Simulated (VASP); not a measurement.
```
CELL_PARAMETERS angstrom
     11.48253     0.00000     0.00000
      0.00000    11.48253     0.00000
      0.00000     0.00000    11.48253
ATOMIC_POSITIONS crystal
  Zn 0.50000 0.00000 0.00000
  Zn 0.75000 0.25000 0.00000
  Zn 0.75000 0.00000 0.25000
  Zn 0.00000 0.00000 0.00000
  Zn 0.25000 0.25000 0.00000
  Zn 0.50000 0.50000 0.00000
  Zn 0.75000 0.75000 0.00000
  Zn 0.25000 0.00000 0.25000
  Zn 0.49786 0.24620 0.25377
  Zn 0.75000 0.50000 0.25000
  Zn 0.50000 0.00000 0.50000
  Zn 0.75000 0.25000 0.50000
  Zn 0.75000 0.00000 0.75000
  Zn 0.00000 0.50000 0.00000
  Zn 0.25000 0.75000 0.00000
  Zn 0.00000 0.25000 0.25000
  Zn 0.24726 0.50198 0.25104
  Zn 0.50000 0.75000 0.25000
  Zn 0.00000 0.00000 0.50000
  Zn 0.25350 0.24930 0.50046
  Zn 0.49953 0.49757 0.50340
  Zn 0.75000 0.75000 0.50000
  Zn 0.25000 0.00000 0.75000
  Zn 0.50000 0.25000 0.75000
  Zn 0.75000 0.50000 0.75000
  Zn 0.00000 0.75000 0.25000
  Zn 0.00000 0.50000 0.50000
  Zn 0.25000 0.75000 0.50000
  Zn 0.00000 0.25000 0.75000
  Zn 0.25000 0.50000 0.75000
  Zn 0.50000 0.75000 0.75000
  Zn 0.00000 0.75000 0.75000
  Se 0.62500 0.12500 0.12500
  Se 0.87500 0.37500 0.12500
  Se 0.87500 0.12500 0.37500
  Se 0.12500 0.12500 0.12500
  Se 0.37401 0.37355 0.12512
  Se 0.62500 0.62500 0.12500
  Se 0.87500 0.87500 0.12500
  Se 0.37126 0.12087 0.37194
  Se 0.62541 0.37912 0.37850
  Se 0.87500 0.62500 0.37500
  Se 0.62500 0.12500 0.62500
  Se 0.87500 0.37500 0.62500
  Se 0.87500 0.12500 0.87500
  Se 0.12500 0.62500 0.12500
  Se 0.37500 0.87500 0.12500
  Se 0.12604 0.37293 0.37654
  Se 0.37593 0.62668 0.37536
  Se 0.62500 0.87500 0.37500
  Se 0.12500 0.12500 0.62500
  Se 0.37607 0.37913 0.62646
  Se 0.62500 0.62500 0.62500
  Se 0.87500 0.87500 0.62500
  Se 0.37500 0.12500 0.87500
  Se 0.62500 0.37500 0.87500
  Se 0.87500 0.62500 0.87500
  Se 0.12500 0.87500 0.37500
  Se 0.12500 0.62500 0.62500
  Se 0.37500 0.87500 0.62500
  Se 0.12500 0.37500 0.87500
  Se 0.37500 0.62500 0.87500
  Se 0.62500 0.87500 0.87500
  Se 0.12500 0.87500 0.87500
  Li 0.37608 0.37744 0.37539
```
Cell charge -1.

Calculation: PBE GGA, VASP's PBE PAW potentials (set 64) (plane waves; VASP). Settings: PREC = Normal, LREAL = Auto, ISYM = 0, NELECT = 578.0, EDIFF = 1E-5, 400 eV cut-off, 1×1×1 Γ-centred mesh, Gaussian smearing of 0.050 eV, potentials Zn Se Li.

At this cut-off the stress carries a Pulay error, which pulls relaxed volumes low. The cell is charged, with a uniform compensating background. The supercell is sampled at Γ alone, which is coarse: total energies, pressure and levels can be off, energies of defects by several tenths of an eV.

### Question
The ions are relaxed. Give the cell that the relaxation ends in.

### Answer

```
CELL_PARAMETERS angstrom
     11.48253     0.00000     0.00000
      0.00000    11.48253     0.00000
      0.00000     0.00000    11.48253
ATOMIC_POSITIONS crystal
  Zn 0.49884 0.99850 0.99861
  Zn 0.75155 0.25117 0.99872
  Zn 0.75151 0.99847 0.25121
  Zn 0.99957 0.99972 0.99966
  Zn 0.24946 0.24942 0.00058
  Zn 0.50047 0.50038 0.00067
  Zn 0.75023 0.75026 0.99975
  Zn 0.24880 0.99977 0.24900
  Zn 0.50827 0.24093 0.24227
  Zn 0.74959 0.50055 0.24947
  Zn 0.50073 0.99992 0.50084
  Zn 0.74975 0.24935 0.50078
  Zn 0.75024 0.99968 0.75035
  Zn 0.99830 0.49873 0.99858
  Zn 0.25125 0.75152 0.99846
  Zn 0.00031 0.24930 0.24955
  Zn 0.24095 0.50881 0.24156
  Zn 0.50074 0.74980 0.24935
  Zn 0.99843 0.99854 0.49892
  Zn 0.24227 0.24120 0.50888
  Zn 0.50870 0.50895 0.50937
  Zn 0.75176 0.75164 0.49880
  Zn 0.25110 0.99842 0.75174
  Zn 0.50087 0.24914 0.75015
  Zn 0.75164 0.49870 0.75185
  Zn 0.99816 0.75148 0.25130
  Zn 0.00026 0.50049 0.50074
  Zn 0.24919 0.74990 0.50091
  Zn 0.99844 0.25114 0.75167
  Zn 0.24899 0.50086 0.75016
  Zn 0.49875 0.75163 0.75194
  Zn 0.99961 0.75032 0.75032
  Se 0.62930 0.12072 0.12087
  Se 0.87499 0.37495 0.12597
  Se 0.87492 0.12566 0.37507
  Se 0.12466 0.12480 0.12478
  Se 0.37493 0.37495 0.12866
  Se 0.62517 0.62511 0.12488
  Se 0.87492 0.87501 0.12490
  Se 0.37477 0.12663 0.37510
  Se 0.62192 0.37518 0.37552
  Se 0.87497 0.62410 0.37508
  Se 0.62514 0.12475 0.62521
  Se 0.87498 0.37495 0.62451
  Se 0.87487 0.12487 0.87506
  Se 0.12039 0.62953 0.12057
  Se 0.37499 0.87490 0.12561
  Se 0.12803 0.37470 0.37547
  Se 0.37498 0.62276 0.37522
  Se 0.62449 0.87493 0.37504
  Se 0.12066 0.12062 0.62952
  Se 0.37512 0.37515 0.62316
  Se 0.62978 0.62982 0.62991
  Se 0.87503 0.87509 0.62523
  Se 0.37494 0.12563 0.87521
  Se 0.62439 0.37496 0.87531
  Se 0.87503 0.62515 0.87513
  Se 0.12537 0.87486 0.37508
  Se 0.12468 0.62519 0.62529
  Se 0.37497 0.87493 0.62465
  Se 0.12555 0.37494 0.87528
  Se 0.37500 0.62423 0.87526
  Se 0.62514 0.87510 0.87518
  Se 0.12479 0.87495 0.87509
  Li 0.37534 0.37694 0.37495
```
Cell charge -1.

### Question
How much energy does the relaxation gain?

### Answer
The energy (σ→0) changes by -7.0 meV/atom, in 13 ionic steps.

| step | E(σ→0) (eV) | max force (eV/Å) | pressure (GPa) | volume (Å³) |
|---|---|---|---|---|
| 1 | -190.2474 | 1.220 | 2.08 | 1513.96 |
| 2 | -190.5013 | 0.595 | 2.09 | 1513.96 |
| 3 | -190.5703 | 0.491 | 2.09 | 1513.96 |
| 4 | -190.5708 | 0.518 | 2.09 | 1513.96 |
| 5 | -190.6231 | 0.277 | 2.09 | 1513.96 |
| 6 | -190.6599 | 0.174 | 2.07 | 1513.96 |
| 7 | -190.6301 | 0.488 | 2.06 | 1513.96 |
| 8 | -190.6656 | 0.187 | 2.07 | 1513.96 |
| 9 | -190.6954 | 0.098 | 2.07 | 1513.96 |
| 10 | -190.6996 | 0.090 | 2.05 | 1513.96 |
| 11 | -190.7032 | 0.036 | 2.06 | 1513.96 |
| 12 | -190.7034 | 0.047 | 2.06 | 1513.96 |
| 13 | -190.7044 | 0.022 | 2.05 | 1513.96 |

The cell is a supercell with a defect, built from ZnSe (zinc blende): Li_i, charge -1. The run is not spin-polarised, so no state with unpaired spins was tried.
